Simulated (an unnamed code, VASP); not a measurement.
**Two plane-wave programs on CsNbCl2**

```xyz
4
Lattice="4.0591 0.0000 0.0000 0.0000 4.0591 0.0000 0.0000 0.0000 8.1718" Properties=species:S:1:pos:R:3 pbc="T T T"
Cs    2.0296    2.0296    4.0859
Nb    2.0296    2.0296    0.0000
Cl    0.0000    0.0000    6.1935
Cl    0.0000    0.0000    1.9783
```

Change from the starting cell: species swapped into the Er2GaCu type (P4/mmm, No. 123).

Alike in both runs: task relaxation of cell and atoms; functional PBE; k mesh 4 × 4 × 2; occupations gaussian, width 0.1 eV; no spin polarisation.

|  | VASP | unnamed code |
| --- | --- | --- |
| version | VASP 6.6.1 | unnamed code |
| potentials or method | VASP PAW PBE potentials, release 64 (Cs_sv, Nb_sv, Cl) | scalar-relativistic, plane waves, PAW |
| plane-wave cutoff (eV) | 600 | 420 |
| valence electrons in the cell | 36 | 36 |

The unnamed code gave:

```
gap on the k mesh at the Fermi level, each at its own relaxed structure (eV) : none
relaxed volume (Å³/atom)                                                     : 23.45
relaxed cell length with the largest relative difference (Å)                 : 8.239
energy change over the relaxation (meV/atom)                                 : -478
```

Q: Which values does VASP return?

A: gap on the k mesh at the Fermi level, each at its own relaxed structure (eV): none; relaxed volume (Å³/atom): 23.62; relaxed cell length with the largest relative difference (Å): 8.267; energy change over the relaxation (meV/atom): -477.

A gap of «none» marks a metal or a gap that the smearing closes.

Caveats: the k mesh is coarse (spacing up to 0.39 Å⁻¹), so the values aren't converged; the volume moved by over 15 %. Spin-orbit coupling is left out, which matters for the levels of Cs.

Run times:

- unnamed code: 25 s of wall time on 1 thread of an AMD EPYC 7R43 (Zen 3), started by `dft run input.yaml --threads 1 --pin off --max-ram 2048MiB --backend cpu --events-out ev --progress --plain --runs-dir out`.

Each run was timed once on a host shared with other jobs, which can slow it. The unnamed code's time covers its whole relaxation, of 9 steps. The unnamed code was a development build. These times show the scale of the cost.
